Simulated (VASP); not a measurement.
# 1T-PtS2 monolayer and its bilayer, part 2 of 5

Aim: relax 1T-PtS2 monolayer, place its levels against the vacuum, then find how two sheets stack and bind.

VASP 6.6.1, plane waves and PAW; the level of theory is named at each step.

So far. Step 2 (Relaxing the monolayer): The run ended after 5 ionic steps, 0.080 eV below its first step, once forces and stress met EDIFFG = -0.015. Step 3 (A second relaxation): The start already met the threshold, so nothing moved.

### Step 4. Potential and states of the slab

Level of this step: PBE with D3(BJ); plane waves and PAW (Pt, S) (VASP).

A static run writes the electrostatic potential without exchange and correlation (LVHAR), which is flat in the vacuum and gives the level to count from. The dipole correction cancels the field that unlike faces would set up across the vacuum.

Contents of INCAR:

```
SYSTEM = PtS2
PREC = Normal
ENCUT = 350
EDIFF = 1E-06
NELM = 120
ISMEAR = 0
SIGMA = 0.03
LREAL = .FALSE.
ALGO = Fast
GGA = PE
IVDW = 12
NBANDS = 17
LASPH = .TRUE.
LORBIT = 11
LWAVE = .FALSE.
LCHARG = .TRUE.
IDIPOL = 3
LDIPOL = .TRUE.
DIPOL = 0.5 0.5 0.5
LVHAR = .TRUE.
LVACPOTAV = .TRUE.
NEDOS = 1500
LELF = .TRUE.
```

Contents of POSCAR:

```
PtS2
1.0
    3.5331162050      0.0000000000      0.0000000000
   -1.7665581025      3.0597683881      0.0000000000
    0.0000000000      0.0000000000     22.0000000000
Pt S
1 2
Direct
    0.0000000000      0.0000000000      0.5000000000
    0.3333333333      0.6666666667      0.4434817369
    0.6666666667      0.3333333333      0.5565182631
```

Contents of KPOINTS:

```
Automatic mesh
0
Gamma
12 12 1
0 0 0
```

Contents of KPOINTS_OPT:

```
Line mode
14
Line-mode
Reciprocal
  0.00000000   0.00000000   0.00000000 GAMMA
  0.50000000   0.00000000   0.00000000 M

  0.50000000   0.00000000   0.00000000 M
  0.33333333   0.33333333   0.00000000 K

  0.33333333   0.33333333   0.00000000 K
  0.00000000   0.00000000   0.00000000 GAMMA
```

PAW data sets: Pt and S (PBE family, release 64).

Run with:

```console
$ mpirun -np 4 vasp_std
```

The program printed:

```text
[banner, memory and clock lines left out]
running    4 mpi-ranks, on    1 nodes
 distrk:  each k-point on    4 cores,    1 groups
 distr:  one band on    1 cores,    4 groups

 POSCAR found type information on POSCAR PtS
 POSCAR found :  2 types and       3 ions
 LDA part: xc-table for (Slater+PW92), standard interpolation
|                                                                             |
|           W    W    AA    RRRRR   N    N  II  N    N   GGGG   !!!           |
|           W    W   A  A   R    R  NN   N  II  NN   N  G    G  !!!           |
|           W    W  A    A  R    R  N N  N  II  N N  N  G       !!!           |
|           W WW W  AAAAAA  RRRRR   N  N N  II  N  N N  G  GGG   !            |
|           WW  WW  A    A  R   R   N   NN  II  N   NN  G    G                |
|           W    W  A    A  R    R  N    N  II  N    N   GGGG   !!!           |
|                                                                             |
|     The number of bands has been changed from the values supplied in        |
|     The orbitals not found in the WAVECAR file will be initialized with     |
|     random numbers, which is usually adequate. For correlated               |
|     calculations, however, you should redo the groundstate calculation.     |
|     I found NBANDS = 17. Now, NBANDS = 20.                                  |
|                                                                             |

 POSCAR, INCAR and KPOINTS ok, starting setup
 FFT: planning ... GRIDC
 FFT: planning ... GRID_SOFT
 FFT: planning ... GRID
 WAVECAR not read
 entering main loop
       N       E                     dE             d eps       ncg     rms          rms(c)
DAV:   1     0.142737240637E+03    0.14274E+03   -0.62542E+03   760   0.599E+02
DAV:   2    -0.190088522729E+01   -0.14464E+03   -0.13527E+03  1076   0.145E+02
DAV:   3    -0.165412419912E+02   -0.14640E+02   -0.14499E+02   960   0.552E+01
DAV:   4    -0.168149780603E+02   -0.27374E+00   -0.27345E+00  1028   0.884E+00
DAV:   5    -0.168201650491E+02   -0.51870E-02   -0.51862E-02  1048   0.113E+00    0.177E+01
RMM:   6    -0.156689406219E+02    0.11512E+01   -0.61450E+00   850   0.121E+01    0.108E+01
RMM:   7    -0.154949059653E+02    0.17403E+00   -0.84371E-01   777   0.512E+00    0.440E+00
RMM:   8    -0.154448568631E+02    0.50049E-01   -0.99252E-02   879   0.184E+00    0.524E-01
RMM:   9    -0.154470551694E+02   -0.21983E-02   -0.35946E-02   931   0.880E-01    0.184E-01
RMM:  10    -0.154472578768E+02   -0.20271E-03   -0.39751E-03   994   0.379E-01    0.167E-01
RMM:  11    -0.154474275711E+02   -0.16969E-03   -0.14569E-03  1166   0.186E-01    0.160E-01
RMM:  12    -0.154474717303E+02   -0.44159E-04   -0.17740E-03  1003   0.192E-01    0.160E-01
RMM:  13    -0.154473495095E+02    0.12222E-03   -0.13036E-04   989   0.656E-02    0.126E-01
RMM:  14    -0.154473513286E+02   -0.18191E-05   -0.15448E-05  1040   0.223E-02    0.124E-01
RMM:  15    -0.154473400985E+02    0.11230E-04   -0.62662E-06   940   0.128E-02    0.100E-01
RMM:  16    -0.154473270686E+02    0.13030E-04   -0.13548E-05   971   0.155E-02    0.682E-02
RMM:  17    -0.154473277542E+02   -0.68556E-06   -0.40853E-05  1025   0.239E-02    0.479E-02
RMM:  18    -0.154473299291E+02   -0.21749E-05   -0.34047E-06   876   0.109E-02    0.445E-02
RMM:  19    -0.154473316600E+02   -0.17308E-05   -0.19169E-06   809   0.637E-03    0.487E-02
RMM:  20    -0.154473329889E+02   -0.13290E-05   -0.37769E-07   758   0.356E-03    0.468E-02
RMM:  21    -0.154473334075E+02   -0.41854E-06   -0.11768E-07   727   0.179E-03
|                                                                             |
|           W    W    AA    RRRRR   N    N  II  N    N   GGGG   !!!           |
|           W    W   A  A   R    R  NN   N  II  NN   N  G    G  !!!           |
|           W    W  A    A  R    R  N N  N  II  N N  N  G       !!!           |
|           W WW W  AAAAAA  RRRRR   N  N N  II  N  N N  G  GGG   !            |
|           WW  WW  A    A  R   R   N   NN  II  N   NN  G    G                |
|           W    W  A    A  R    R  N    N  II  N    N   GGGG   !!!           |
|                                                                             |
|     Did not find any points to average over, which means that no vacuum     |
|     field-free region was found. Please increase the size of  your cell     |
|     in the dimension of the dipole correction to obtain accurate            |
|     workfunction values.                                                    |
|                                                                             |

   1 F= -.16279336E+02 E0= -.16279336E+02  d E =-.225811E-11
 Start KPOINTS_OPT (optional k-point list driver)
k-point batch [1-19\42]
       N       E                     dE             ncg
DAV:   1    -0.381198100263E+03   -0.72717E+04      760
DAV:   2    -0.316754212035E+04   -0.27863E+04     1048
DAV:   3    -0.343396688326E+04   -0.26642E+03      948
DAV:   4    -0.343892307102E+04   -0.49562E+01     1040
DAV:   5    -0.343899513034E+04   -0.72059E-01     1052
DAV:   6    -0.343899731047E+04   -0.21801E-02     1080
DAV:   7    -0.343899741405E+04   -0.10358E-03     1088
DAV:   8    -0.343899742040E+04   -0.63420E-05      952
DAV:   9    -0.343899742062E+04   -0.22910E-06      620
[...]
k-point batch [39-42\42]
       N       E                     dE             ncg
DAV:   1     0.783535315043E+04   -0.23247E+03      160
DAV:   2     0.729625913420E+04   -0.53909E+03      200
DAV:   3     0.723470261330E+04   -0.61557E+02      196
DAV:   4     0.723342055885E+04   -0.12821E+01      220
DAV:   5     0.723340174043E+04   -0.18818E-01      248
DAV:   6     0.723340159910E+04   -0.14133E-03      236
DAV:   7     0.723340159339E+04   -0.57165E-05      248
DAV:   8     0.723340159332E+04   -0.66202E-07      164
```

Wall time 22 s (4 MPI ranks of AMD EPYC 7R43, shared host); peak memory 0.53 GiB.

From OUTCAR (step 4):

```text
The static configuration has the point symmetry D_3d.

 Found     19 irreducible k-points:

   k-points           NKPTS =     19   k-points in BZ     NKDIM =     19   number of bands    NBANDS=     20

   NELECT =      22.0000    total number of electrons

 E-fermi :  -3.3919

 k-point     1 :       0.0000    0.0000    0.0000
  band No.  band energies     occupation
    ...
      7      -6.4065      2.00000
      8      -4.3565      2.00000
      9      -4.2361      2.00000
     10      -3.7441      2.00000
     11      -3.7441      2.00000
     12      -0.2553      0.00000
     13      -0.2553      0.00000
     14       1.9163      0.00000
     15       2.2822      0.00000
     16       2.7523      0.00000
    ...

 k-point     2 :       0.0833    0.0000    0.0000
  band No.  band energies     occupation
    ...
      7      -6.4787      2.00000
      8      -4.7304      2.00000
      9      -4.1011      2.00000
     10      -3.6995      2.00000
     11      -3.5902      2.00000
     12      -0.6861      0.00000
     13      -0.3738      0.00000
     14       2.1167      0.00000
     15       2.4469      0.00000
     16       2.9908      0.00000
    ...

 Edisp (eV)   -0.83200

  Total       0.00625     0.00625    -0.09348     0.00000     0.00000    -0.00000
  in kB       0.04210     0.04210    -0.62973     0.00000     0.00000    -0.00000
  external pressure =       -0.18 kB  Pullay stress =        0.00 kB

 POSITION                                       TOTAL-FORCE (eV/Angst)
 -----------------------------------------------------------------------------------
      0.00000      0.00000     11.00000         0.000000      0.000000      0.000000
     -0.00000      2.03985      9.75660        -0.000000      0.000000     -0.001557
      1.76656      1.01992     12.24340         0.000000      0.000000      0.001557
 -----------------------------------------------------------------------------------
    total drift:                                0.000000      0.000000     -0.000000

  FREE ENERGIE OF THE ION-ELECTRON SYSTEM (eV)
  ---------------------------------------------------
  free  energy   TOTEN  =       -16.2793359500 eV

  energy  without entropy=      -16.2793359500  energy(sigma->0) =      -16.27933595

 vacuum level on the upper side and lower side of the slab         2.813         2.813

 total charge
# of ion       s       p       d       tot
------------------------------------------
    1        0.696   0.787   7.970   9.453
    2        1.359   2.281   0.000   3.640
    3        1.359   2.281   0.000   3.640
--------------------------------------------------
tot          3.413   5.349   7.970  16.733

[... 8 parts as in an earlier step ...]

[... 5 further parts left out ...]
```

Numbers from this step:

```yaml
fermi_energy: -3.392 eV
least_gap_on_mesh_and_path: 1.820 eV
least_direct_gap_on_mesh_and_path: 1.939 eV
vacuum_levels: 2.813, 2.813 eV
ionisation_potentials_of_the_upper_and_lower_face: 6.337, 6.337 eV
electron_affinities_of_the_upper_and_lower_face: 4.517, 4.517 eV
```

The electronic bands at the labelled points (eV, zero at the valence-band top; v1 is the highest filled band, c1 the lowest empty one):

```tsv
point	v4	v3	v2	v1	c1	c2	c3	c4
Γ	-0.83	-0.71	-0.22	-0.22	3.27	3.27	5.44	5.81
0.46 of the way	-1.98	-0.33	-0.27	-0.12	1.82	2.83	6.38	6.63
M	-2.12	-1.95	-1.67	-1.44	2.92	3.04	5.56	6.78
0.46 of the way	-2.23	-2.20	-1.14	-0.78	2.39	2.73	6.19	7.75
K	-2.45	-2.30	-0.69	-0.69	2.20	2.20	6.91	9.01
0.46 of the way	-2.06	-0.98	-0.60	-0.01	2.04	2.35	6.95	7.12
Γ	-0.83	-0.71	-0.22	-0.22	3.27	3.27	5.44	5.81
```

Of the projections kept (Pt, S), the largest for each band there; the rest of the weight can lie on other orbitals:

```tsv
point	v4	v3	v2	v1	c1	c2	c3	c4
Γ	Pt 0.76	S 0.99	S 0.90	S 0.90	S 0.58	S 0.58	S 0.63	Pt 0.75
M	Pt 0.91	S 0.78	Pt 0.86	S 0.88	Pt 0.54	S 0.55	Pt 0.72	Pt 0.59
K	Pt 0.99	S 0.76	Pt 0.71	Pt 0.71	Pt 0.54	Pt 0.54	Pt 0.63	Pt 0.65
Γ	Pt 0.76	S 0.99	S 0.90	S 0.90	S 0.58	S 0.58	S 0.63	Pt 0.75
```

Zero at the Fermi level. Table of planar average of the electrostatic potential by height:

```tsv
height (Å)	planar average of the electrostatic potential (eV)
0	6.21
1	6.21
2	6.21
3	6.21
4	6.21
5	6.21
6	6.20
7	6.20
8	6.02
9	2.12
10	-10.5
11	-12.5
12	-10.5
13	2.12
14	6.02
15	6.20
16	6.20
17	6.21
18	6.21
19	6.21
20	6.21
21	6.21
```

Density of states in the PAW spheres, an atom over height of the layer and energy from the Fermi level.

Ten even steps from '0' (0.00 states/eV) to '9' (2.62 states/eV), each cell a mean:
```
000
010
353
131
151
131
181
191
010
040
161
272
030
141
161
292
131
010
000
000
000
000
```
Columns: height of the layer (Å) from 9.8 to 12.2; rows upwards: energy from the Fermi level (eV) from -7.9 to 0.5.

ELF in the ca plane at fractional y = 0.000, with atoms of Pt within 0.2 Å of it. It is the smooth field of the valence electrons, not physical close to the nuclei.

Ten even steps from '0' (0.00) to '9' (0.70), each cell a mean:
```
00000000000000000001353001442000000000000000
00000000000000000012444333443210001000000000
00000000000001001356765444676542000000000000
00000000000000013689986324799975311100000000
00000000000000124799986324799985310000000000
00000000000001012478875334788763100000000000
00000000000000000124554444454321000000000000
00000000000000000001343112442100000000000000
00000000000000000001353011542000000000000000
```
Columns run along c (16.0 Å, from fractional 0.11 to 0.84 of the cell), rows up along a (3.5 Å). Atoms in or near the plane, at fractional coordinates: Pt at (0.50, 0.00).

Valence density in the ca plane at fractional y = 0.000, with atoms of Pt within 0.2 Å of it. It is the smooth field of the valence electrons, not physical close to the nuclei.

Values in e/Å³, 5 rows by 16 columns, each cell a mean:
```
0.0 0.0 0.0 0.0 0.0 0.0 0.0 0.2 1.8 1.4 0.1 0.0 0.0 0.0 0.0 0.0
0.0 0.0 0.0 0.0 0.0 0.0 0.1 0.3 0.5 0.4 0.2 0.0 0.0 0.0 0.0 0.0
0.0 0.0 0.0 0.0 0.0 0.0 0.1 0.3 0.3 0.3 0.3 0.0 0.0 0.0 0.0 0.0
0.0 0.0 0.0 0.0 0.0 0.0 0.0 0.2 0.7 0.6 0.2 0.0 0.0 0.0 0.0 0.0
0.0 0.0 0.0 0.0 0.0 0.0 0.0 0.2 2.2 1.7 0.1 0.0 0.0 0.0 0.0 0.0
```
Columns run along c (16.0 Å, from fractional 0.11 to 0.84 of the cell), rows up along a (3.5 Å). Atoms in or near the plane, at fractional coordinates: Pt at (0.50, 0.00).

The map of layer states is cut here 0.5 eV above the Fermi level, so it leaves out the states above that.

The vacuum level lies 6.34 eV above the highest filled level at the upper face; both faces agree, as the slab has next to no dipole.

The program found no field-free point at its default tolerance, but its printed level agrees with the flat part of the planar average.

### Step 5. The slab in a field, field -0.1

A field across the slab, with the atoms held, gives the electronic response: the dipole changes linearly with the field, and the energy has a linear term from the slab's own dipole and a quadratic one from its polarisability.

Changes to INCAR since step 4:

```diff
@@ -15,3 +15,4 @@
 LWAVE = .FALSE.
-LCHARG = .TRUE.
+LCHARG = .FALSE.
+KPAR = 4
 IDIPOL = 3
@@ -19,5 +20,2 @@
 DIPOL = 0.5 0.5 0.5
-LVHAR = .TRUE.
-LVACPOTAV = .TRUE.
-NEDOS = 1500
-LELF = .TRUE.
+EFIELD = -0.1
```

POSCAR is that of step 4.

KPOINTS is that of step 4.

Run with:

```console
$ mpirun -np 4 vasp_std
```

The program printed:

```text
[... set-up lines as in an earlier step ...]
 entering main loop
       N       E                     dE             d eps       ncg     rms          rms(c)
DAV:   1     0.147683712277E+03    0.14768E+03   -0.63570E+03   654   0.703E+02
DAV:   2    -0.135019411501E+01   -0.14903E+03   -0.14082E+03   907   0.164E+02
DAV:   3    -0.165408603392E+02   -0.15191E+02   -0.15070E+02   835   0.642E+01
DAV:   4    -0.168231021175E+02   -0.28224E+00   -0.28177E+00   866   0.102E+01
DAV:   5    -0.168296462348E+02   -0.65441E-02   -0.65393E-02   931   0.146E+00    0.177E+01
RMM:   6    -0.156530688426E+02    0.11766E+01   -0.68145E+00   714   0.147E+01    0.107E+01
RMM:   7    -0.154896110837E+02    0.16346E+00   -0.89708E-01   676   0.626E+00    0.437E+00
RMM:   8    -0.154462609760E+02    0.43350E-01   -0.10230E-01   781   0.215E+00    0.583E-01
RMM:   9    -0.154486957027E+02   -0.24347E-02   -0.43521E-02   790   0.111E+00    0.207E-01
RMM:  10    -0.154483757626E+02    0.31994E-03   -0.58785E-03   830   0.516E-01    0.144E-01
RMM:  11    -0.154484580664E+02   -0.82304E-04   -0.13387E-03   848   0.253E-01    0.930E-02
RMM:  12    -0.154485817983E+02   -0.12373E-03   -0.31921E-04   813   0.128E-01    0.188E-02
RMM:  13    -0.154486072088E+02   -0.25410E-04   -0.10846E-04   928   0.641E-02    0.167E-02
RMM:  14    -0.154486106456E+02   -0.34368E-05   -0.10517E-05   764   0.169E-02    0.161E-02
RMM:  15    -0.154486227402E+02   -0.12095E-04   -0.17672E-06   588   0.873E-03    0.866E-03
RMM:  16    -0.154486460607E+02   -0.23321E-04   -0.29711E-06   634   0.790E-03    0.618E-03
RMM:  17    -0.154486604371E+02   -0.14376E-04   -0.19897E-06   625   0.556E-03    0.489E-03
RMM:  18    -0.154486637442E+02   -0.33071E-05   -0.41756E-07   548   0.341E-03    0.191E-03
RMM:  19    -0.154486676233E+02   -0.38791E-05   -0.81458E-07   598   0.437E-03    0.356E-03
RMM:  20    -0.154486678665E+02   -0.24321E-06   -0.13542E-07   491   0.235E-03
   1 F= -.16280670E+02 E0= -.16280670E+02  d E =-.812107E-12
```

Wall time 12 s (4 MPI ranks); peak memory 0.66 GiB; 44 s of CPU time.

From OUTCAR (step 5):

```text
   NELECT =      22.0000    total number of electrons

 dipolmoment           0.000000      0.000000     -0.026641 electrons x Angstroem

 E-fermi :  -3.3880

 k-point     1 :       0.0000    0.0000    0.0000
  band No.  band energies     occupation
    ...
      7      -6.4071      2.00000
      8      -4.3580      2.00000
      9      -4.2339      2.00000
     10      -3.7433      2.00000
     11      -3.7433      2.00000
     12      -0.2551      0.00000
     13      -0.2551      0.00000
     14       1.8426      0.00000
     15       2.3037      0.00000
     16       2.6020      0.00000
    ...

 Edisp (eV)   -0.83200

  Total       0.01890     0.01890    -0.08706     0.00000     0.00000     0.00000
  in kB       0.12733     0.12733    -0.58649     0.00000     0.00000     0.00000
  external pressure =       -0.11 kB  Pullay stress =        0.00 kB

 POSITION                                       TOTAL-FORCE (eV/Angst)
 -----------------------------------------------------------------------------------
      0.00000      0.00000     11.00000         0.000000     -0.000000      0.001231
     -0.00000      2.03985      9.75660         0.000000      0.000000     -0.002600
      1.76656      1.01992     12.24340        -0.000000     -0.000000      0.001369
 -----------------------------------------------------------------------------------
    total drift:                               -0.000000     -0.000000     -0.000433

  FREE ENERGIE OF THE ION-ELECTRON SYSTEM (eV)
  ---------------------------------------------------
  free  energy   TOTEN  =       -16.2806704090 eV

  energy  without entropy=      -16.2806704090  energy(sigma->0) =      -16.28067041

 vacuum level on the upper side and lower side of the slab         3.453         1.779

[... 8 parts as in an earlier step ...]

[... 9 further parts left out ...]
```

This step gave:

```
electronic cycles : 20
Fermi energy      : -3.388 eV
dipole moment     : 0, 0, -0.02664 e·Å
```

VASP counts the dipole in electrons times Å, so a positive number points the physical dipole along −c. A positive EFIELD is likewise a physical field along −c.

Energy at zero smearing: -16.28067 eV.

### Step 6. The slab in a field, field 0.1

Changes to INCAR since step 5:

```diff
@@ -20,2 +20,2 @@
 DIPOL = 0.5 0.5 0.5
-EFIELD = -0.1
+EFIELD = 0.1
```

POSCAR is that of step 5.

KPOINTS is that of step 5.

Run with:

```console
$ mpirun -np 4 vasp_std
```

The program printed:

```text
[... set-up lines as in an earlier step ...]
 entering main loop
       N       E                     dE             d eps       ncg     rms          rms(c)
DAV:   1     0.147822022459E+03    0.14782E+03   -0.63547E+03   654   0.703E+02
DAV:   2    -0.228766395585E+01   -0.15011E+03   -0.14223E+03   939   0.164E+02
DAV:   3    -0.165742972313E+02   -0.14287E+02   -0.14179E+02   848   0.629E+01
DAV:   4    -0.168247421696E+02   -0.25044E+00   -0.25012E+00   867   0.961E+00
[...]
RMM:  19    -0.154486666070E+02   -0.34345E-05   -0.41661E-07   571   0.322E-03    0.855E-04
RMM:  20    -0.154486680508E+02   -0.14438E-05   -0.15260E-07   388   0.155E-03    0.323E-04
RMM:  21    -0.154486681362E+02   -0.85356E-07   -0.70949E-08   360   0.148E-03
   1 F= -.16280671E+02 E0= -.16280671E+02  d E =-.904283E-12
```

Run time: 13 s. Hardware: 4 MPI ranks; peak memory 0.67 GiB.

OUTCAR, selected parts (step 6):

```text
 Edisp (eV)   -0.83200

  Total       0.01618     0.01618    -0.09065    -0.00000     0.00000     0.00000
  in kB       0.10903     0.10903    -0.61069    -0.00000     0.00000     0.00000
  external pressure =       -0.13 kB  Pullay stress =        0.00 kB

 POSITION                                       TOTAL-FORCE (eV/Angst)
 -----------------------------------------------------------------------------------
      0.00000      0.00000     11.00000        -0.000000      0.000000     -0.001080
     -0.00000      2.03985      9.75660         0.000000     -0.000000     -0.001263
      1.76656      1.01992     12.24340        -0.000000     -0.000000      0.002342
 -----------------------------------------------------------------------------------
    total drift:                                0.000000      0.000000      0.000469

  FREE ENERGIE OF THE ION-ELECTRON SYSTEM (eV)
  ---------------------------------------------------
  free  energy   TOTEN  =       -16.2806706787 eV

  energy  without entropy=      -16.2806706787  energy(sigma->0) =      -16.28067068

[... 2 parts as in an earlier step ...]

[... 1 further part left out ...]
[key lines of the parts left out:]
E-fermi :  -3.3882
```

This step gave:

* electronic cycles: 21
* dipole moment: 0, 0, 0.02663 e·Å
* least direct gap on the k-mesh: 1.987 eV

Energy at zero smearing: -16.28067 eV.

(Continued in part 3 of 5.)

[Lines on the potential files, build, host, timing and source positions are cut from VASP's logs without a mark.]

[Logs are printed without paths, hosts, clocks, repeated set-up lines and the standing remarks that a program may print on its own settings, such as how far it seeks lower states.]

[Hosts, paths, dates, database ids (printed as entryN), source tags and the programs' standing remarks are cut or masked in the printed files.]

[Runs that stopped without an error message from VASP are left out.]

[In band tables of VASP the shares of atoms and orbitals are scaled to a sum of 1 inside the atoms' spheres.]
